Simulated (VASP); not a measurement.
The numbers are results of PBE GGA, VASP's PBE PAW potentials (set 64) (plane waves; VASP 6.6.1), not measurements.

VASP ran on this input.

POSCAR:
```
Co2Si
1.0
  3.7088355111   0.0000000000   0.0000000000
  0.0000000000   4.9022373380   0.0000000000
  0.0000000000   0.0000000000   7.0155541695
Co Si
8 4
direct
  0.2500000000   0.5366562971   0.7833870106
  0.2500000000   0.0366562971   0.7166129894
  0.7500000000   0.4633437029   0.2166129894
  0.7500000000   0.9633437029   0.2833870106
  0.2500000000   0.1722239829   0.0652852674
  0.2500000000   0.6722239829   0.4347147326
  0.7500000000   0.8277760171   0.9347147326
  0.7500000000   0.3277760171   0.5652852674
  0.2500000000   0.7048060153   0.1056112890
  0.2500000000   0.2048060153   0.3943887110
  0.7500000000   0.2951939847   0.8943887110
  0.7500000000   0.7951939847   0.6056112890
```

### INCAR
```
# general
SYSTEM =Co2Si
PREC   =Accurate
ENCUT  =400
LREAL  =F
LASPH  =T

# electronic loop
EDIFF  =1E-6
NELM   =100
ALGO   =Normal
LMAXMIX=4

# smearing
ISMEAR =1
SIGMA  =0.1

# functional
GGA    =PE

# spin
ISPIN  =2
MAGMOM =...

# ions
IBRION =2
NSW    =60
ISIF   =3
EDIFFG =-0.02

# output
LWAVE  =F
LCHARG =F
LORBIT =10
```

**KPOINTS**
```
Automatic mesh
0
Gamma
8 6 4
0 0 0
```

POTCAR, in this order: Co Si (PBE.64 set). Program: vasp_std.

Problem. What will the output report for the number of irreducible k-points (NKPTS), largest plane-wave count, number of space-group operations, FFT grid (NGX, NGY, NGZ)?

Solution. 
```
Item                                          Result
--------------------------------------  ------------
number of irreducible k-points (NKPTS)            60
largest plane-wave count                        2334
number of space-group operations                   8
FFT grid (NGX, NGY, NGZ)                24 × 32 × 48
```

The compound is Co2Si in the sg62 structure. This run relaxes it; it started spin-polarised and ended ferromagnetic. Symmetry was kept, so distortions that lower it aren't found. The start is the result of an earlier pass.
